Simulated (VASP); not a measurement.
Consider the following.

```
FeSi63
1.0
   10.93707     0.00000     0.00000
    0.00000    10.93707     0.00000
    0.00000     0.00000    10.93707
Si Fe
63 1
Cartesian
  5.46854   0.00000   0.00000
  6.83567   1.36713   1.36713
  8.20281   2.73427   0.00000
  9.56994   4.10140   1.36713
  8.20281   0.00000   2.73427
  9.56994   1.36713   4.10140
  0.00000   0.00000   0.00000
  1.36713   1.36713   1.36713
  2.73427   2.73427   0.00000
  4.10140   4.10140   1.36713
  5.46854   5.46854   0.00000
  6.83567   6.83567   1.36713
  8.20281   8.20281   0.00000
  9.56994   9.56994   1.36713
  2.73427   0.00000   2.73427
  4.10140   1.36713   4.10140
  5.46854   2.73427   2.73427
  6.84036   4.14845   4.14141
  8.20281   5.46854   2.73427
  9.56994   6.83567   4.10140
  5.46854   0.00000   5.46854
  6.83567   1.36713   6.83567
  8.20281   2.73427   5.46854
  9.56994   4.10140   6.83567
  8.20281   0.00000   8.20281
  9.56994   1.36713   9.56994
  0.00000   5.46854   0.00000
  1.36713   6.83567   1.36713
  2.73427   8.20281   0.00000
  4.10140   9.56994   1.36713
  0.00000   2.73427   2.73427
  1.36713   4.10140   4.10140
  2.73427   5.46854   2.73427
  4.11206   6.85489   4.10546
  5.46854   8.20281   2.73427
  6.83567   9.56994   4.10140
  0.00000   0.00000   5.46854
  1.36713   1.36713   6.83567
  2.73427   2.73427   5.46854
  4.11362   4.14856   6.85235
  6.81171   6.79444   6.85318
  8.20281   8.20281   5.46854
  9.56994   9.56994   6.83567
  2.73427   0.00000   8.20281
  4.10140   1.36713   9.56994
  5.46854   2.73427   8.20281
  6.83567   4.10140   9.56994
  8.20281   5.46854   8.20281
  9.56994   6.83567   9.56994
  0.00000   8.20281   2.73427
  1.36713   9.56994   4.10140
  0.00000   5.46854   5.46854
  1.36713   6.83567   6.83567
  2.73427   8.20281   5.46854
  4.10140   9.56994   6.83567
  0.00000   2.73427   8.20281
  1.36713   4.10140   9.56994
  2.73427   5.46854   8.20281
  4.10140   6.83567   9.56994
  5.46854   8.20281   8.20281
  6.83567   9.56994   9.56994
  0.00000   8.20281   8.20281
  1.36713   9.56994   9.56994
  5.46319   5.44079   5.50737
```
Starting moments (μB, in the order of the record's atoms Si Si Si Si Si Si Si Si Si Si Si Si Si Si Si Si Si Si Si Si Si Si Si Si Si Si Si Si Si Si Si Si Si Si Si Si Si Si Si Si Si Si Si Si Si Si Si Si Si Si Si Si Si Si Si Si Si Si Si Si): 0.0 0.0 0.0 0.0 0.0 0.0 0.0 0.0 0.0 0.0 0.0 0.0 0.0 0.0 0.0 0.0 0.0 0.0 0.0 0.0 0.0 0.0 0.0 0.0 0.0 0.0 0.0 0.0 0.0 0.0 0.0 0.0 0.0 0.0 0.0 0.0 0.0 0.0 0.0 0.0 0.0 0.0 0.0 0.0 0.0 0.0 0.0 0.0 0.0 0.0 0.0 0.0 0.0 0.0 0.0 0.0 0.0 0.0 0.0 0.0; the Fe atom starts at 3.0.

Method: PBE GGA, VASP's PBE PAW potentials (set 64) (plane waves; VASP). Run with PREC = Normal, LREAL = Auto, ISYM = 0, EDIFF = 1E-5, 400 eV cut-off, 1×1×1 Γ-centred mesh, Gaussian smearing of 0.050 eV, potentials Si Fe.

The supercell is sampled at Γ alone, which is coarse: total energies, pressure and levels can be off, energies of defects by several tenths of an eV.

Problem. The ions are relaxed. Which structure does the run end with?

Solution. 
```
FeSi63
1.0
   10.93707     0.00000     0.00000
    0.00000    10.93707     0.00000
    0.00000     0.00000    10.93707
Si Fe
63 1
Direct
  0.50008   0.00022   0.00024
  0.62546   0.12548   0.12577
  0.75007   0.24988   0.00009
  0.87461   0.37455   0.12561
  0.75001   0.99974   0.25013
  0.87462   0.12543   0.37449
  0.00001   0.00000   0.99999
  0.12498   0.12502   0.12500
  0.25010   0.25009   0.00034
  0.37538   0.37522   0.12521
  0.50000   0.49998   0.00019
  0.62479   0.62484   0.12502
  0.74998   0.75002   0.00016
  0.87503   0.87504   0.12497
  0.25009   0.00043   0.25014
  0.37537   0.12526   0.37536
  0.49969   0.25184   0.25190
  0.61923   0.38137   0.38141
  0.74855   0.50075   0.25159
  0.87498   0.62488   0.37534
  0.49999   0.00005   0.49998
  0.62475   0.12501   0.62479
  0.74860   0.25149   0.50068
  0.87520   0.37511   0.62483
  0.74995   0.00018   0.74999
  0.87502   0.12495   0.87504
  0.99995   0.50009   0.00033
  0.12540   0.62546   0.12563
  0.24990   0.75013   0.00005
  0.37449   0.87485   0.12549
  0.00027   0.25007   0.25009
  0.12512   0.37525   0.37530
  0.25162   0.49945   0.25161
  0.38078   0.61948   0.38084
  0.50064   0.74869   0.25143
  0.62481   0.87494   0.37539
  0.99987   0.00005   0.50013
  0.12546   0.12536   0.62549
  0.25158   0.25163   0.49964
  0.38049   0.38091   0.61995
  0.61921   0.61895   0.61987
  0.74834   0.74828   0.49971
  0.87444   0.87461   0.62546
  0.25002   0.99983   0.75003
  0.37444   0.12535   0.87478
  0.50063   0.25137   0.74878
  0.62480   0.37502   0.87535
  0.74876   0.49905   0.74889
  0.87467   0.62549   0.87475
  0.99983   0.75007   0.25011
  0.12537   0.87485   0.37454
  0.00003   0.50000   0.49996
  0.12485   0.62494   0.62477
  0.25137   0.74873   0.50065
  0.37525   0.87508   0.62483
  0.99998   0.24995   0.75009
  0.12527   0.37456   0.87495
  0.25112   0.50098   0.74898
  0.37516   0.62495   0.87536
  0.49933   0.74865   0.74882
  0.62547   0.87480   0.87476
  0.00003   0.75007   0.74998
  0.12492   0.87504   0.87502
  0.49964   0.50025   0.50063
``` The cell ends with 0.00 μB, on the first 30 sites 0.00 0.00 0.00 0.00 0.00 0.00 0.00 0.00 0.00 0.00 0.00 0.00 0.00 0.00 0.00 0.00 0.00 0.00 0.00 0.00 0.00 0.00 0.00 0.00 0.00 0.00 0.00 0.00 0.00 0.00 μB.

The cell is a supercell with a defect, built from Si (diamond): Fe_Si.
